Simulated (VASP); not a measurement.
OSZICAR of a VASP run on Ga$_{8}$As$_{4}$Sb$_{4}$ (ordered alloy cell):

OSZICAR:
```
       N       E                     dE             d eps       ncg     rms          rms(c)
DAV:   1     0.129206259914E+04    0.12921E+04   -0.53096E+04  3158   0.189E+03
DAV:   2     0.176663843744E+03   -0.11154E+04   -0.10825E+04  3376   0.530E+02
DAV:   3    -0.424916467104E+02   -0.21916E+03   -0.20553E+03  3680   0.174E+02
DAV:   4    -0.618212845022E+02   -0.19330E+02   -0.18873E+02  3722   0.508E+01
DAV:   5    -0.627939810775E+02   -0.97270E+00   -0.96617E+00  4162   0.118E+01    0.847E+00
DAV:   6    -0.621118434345E+02    0.68214E+00   -0.14952E+00  4106   0.921E+00    0.507E+00
DAV:   7    -0.620290142840E+02    0.82829E-01   -0.94134E-01  3524   0.371E+00    0.117E+00
DAV:   8    -0.620305417531E+02   -0.15275E-02   -0.19416E-01  3770   0.336E+00    0.293E-01
DAV:   9    -0.620341805510E+02   -0.36388E-02   -0.28892E-02  3608   0.129E+00    0.131E-01
DAV:  10    -0.620352753517E+02   -0.10948E-02   -0.45378E-03  4046   0.385E-01    0.884E-02
DAV:  11    -0.620359162981E+02   -0.64095E-03   -0.11933E-03  3458   0.196E-01    0.262E-02
DAV:  12    -0.620360182166E+02   -0.10192E-03   -0.28930E-04  3636   0.114E-01    0.152E-02
DAV:  13    -0.620360252557E+02   -0.70390E-05   -0.52354E-05  4052   0.382E-02    0.106E-02
DAV:  14    -0.620360301043E+02   -0.48486E-05   -0.16300E-05  2904   0.165E-02    0.294E-03
DAV:  15    -0.620360313286E+02   -0.12243E-05   -0.28053E-06  2602   0.817E-03    0.138E-03
DAV:  16    -0.620360317508E+02   -0.42215E-06   -0.48077E-07  1920   0.361E-03
   1 F= -.62036032E+02 E0= -.62035495E+02  d E =-.107325E-02
```

Which electronic solver shows in the log?

It is blocked Davidson (ALGO = Normal, or the opening steps of other solvers). The INCAR had ALGO = Normal.

Can the final energy be trusted as converged?

The calculation finished and met its thresholds. It stopped with EDIFF = 1E-6, NELM = 100 (PBE GGA, plane waves, VASP's PBE PAW potentials (set 64)).
